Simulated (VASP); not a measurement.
OSZICAR of a VASP run on NiAl (relaxed from the zinc blende structure, space group F-43m):

### OSZICAR
```
       N       E                     dE             d eps       ncg     rms          rms(c)
DAV:   1     0.358493096150E+02    0.35849E+02   -0.44012E+03  2100   0.849E+02
DAV:   2    -0.796716739623E+01   -0.43816E+02   -0.41361E+02  2098   0.168E+02
DAV:   3    -0.919730767652E+01   -0.12301E+01   -0.12146E+01  2427   0.356E+01
DAV:   4    -0.921938993297E+01   -0.22082E-01   -0.22073E-01  2543   0.455E+00
DAV:   5    -0.921999495738E+01   -0.60502E-03   -0.60500E-03  2431   0.727E-01    0.118E+01
DAV:   6    -0.144245584049E+02   -0.52046E+01   -0.72673E+01  2314   0.126E+02    0.212E+01
DAV:   7    -0.904800156380E+01    0.53766E+01   -0.14775E+01  2362   0.697E+01    0.536E+00
DAV:   8    -0.877714676482E+01    0.27085E+00   -0.17321E+00  2459   0.171E+01    0.179E+00
DAV:   9    -0.878130906071E+01   -0.41623E-02   -0.17014E-01  2539   0.358E+00    0.875E-01
DAV:  10    -0.878569731958E+01   -0.43883E-02   -0.68699E-03  2689   0.102E+00    0.358E-01
DAV:  11    -0.878464244120E+01    0.10549E-02   -0.49112E-03  2477   0.700E-01    0.141E-01
DAV:  12    -0.878473713087E+01   -0.94690E-04   -0.73408E-04  2516   0.265E-01    0.100E-01
DAV:  13    -0.878476633966E+01   -0.29209E-04   -0.11843E-04  2377   0.133E-01    0.376E-02
DAV:  14    -0.878476855834E+01   -0.22187E-05   -0.59770E-05  2592   0.634E-02    0.949E-03
DAV:  15    -0.878476878538E+01   -0.22705E-06   -0.17543E-06  1470   0.147E-02
   1 F= -.87847688E+01 E0= -.87848968E+01  d E =-.878477E+01  mag=    -0.0002
       N       E                     dE             d eps       ncg     rms          rms(c)
DAV:   1    -0.263439334402E+02   -0.17559E+02   -0.16353E+02  2404   0.187E+02    0.444E+01
DAV:   2    -0.545072703552E+02   -0.28163E+02   -0.69943E+02  2116   0.452E+02    0.852E+01
DAV:   3    -0.177987468082E+02    0.36709E+02   -0.78080E+01  2272   0.116E+02    0.186E+01
DAV:   4    -0.990570308638E+01    0.78930E+01   -0.16607E+01  2344   0.689E+01    0.135E+01
DAV:   5    -0.913092205904E+01    0.77478E+00   -0.75047E+00  2472   0.389E+01    0.457E+00
DAV:   6    -0.911081456960E+01    0.20107E-01   -0.11558E+00  2439   0.151E+01    0.172E+00
DAV:   7    -0.909031772908E+01    0.20497E-01   -0.98419E-02  2354   0.475E+00    0.737E-01
DAV:   8    -0.909375004880E+01   -0.34323E-02   -0.92086E-03  3069   0.116E+00    0.669E-01
DAV:   9    -0.908990517152E+01    0.38449E-02   -0.15347E-02  2387   0.190E+00    0.146E-01
DAV:  10    -0.908977087291E+01    0.13430E-03   -0.69036E-04  3066   0.278E-01    0.576E-02
DAV:  11    -0.908976527872E+01    0.55942E-05   -0.10383E-05  2245   0.303E-02    0.474E-02
DAV:  12    -0.908974904080E+01    0.16238E-04   -0.34308E-05  2476   0.809E-02    0.194E-02
DAV:  13    -0.908974430724E+01    0.47336E-05   -0.39000E-05  2380   0.820E-02    0.570E-03
DAV:  14    -0.908974429122E+01    0.16020E-07   -0.11716E-06  1109   0.133E-02
   2 F= -.90897443E+01 E0= -.90898462E+01  d E =-.304976E+00  mag=     0.0000
```

Task: Which electronic solver shows in the log?

Result: It is blocked Davidson (ALGO = Normal, or the opening steps of other solvers). The INCAR had ALGO = Normal.

Task: How was spin treated?

Result: Collinear spin (ISPIN = 2): the summary line carries one mag value, 0.00 μB in the cell.

Task: Can the final energy be trusted as converged?

Result: The calculation finished and met its thresholds. It stopped with EDIFF = 1E-6, NELM = 100, NSW = 60 and EDIFFG = -0.01 after 2 ionic steps (PBEsol GGA, plane waves, VASP's PBE PAW potentials (set 64)). Energy and stress use the plane-wave basis of the starting cell.

The structure was generated: NiAl was put into the zinc blende type (F-43m), which need not be its known phase. This run relaxes it. Symmetry was kept, so distortions that lower it aren't found.
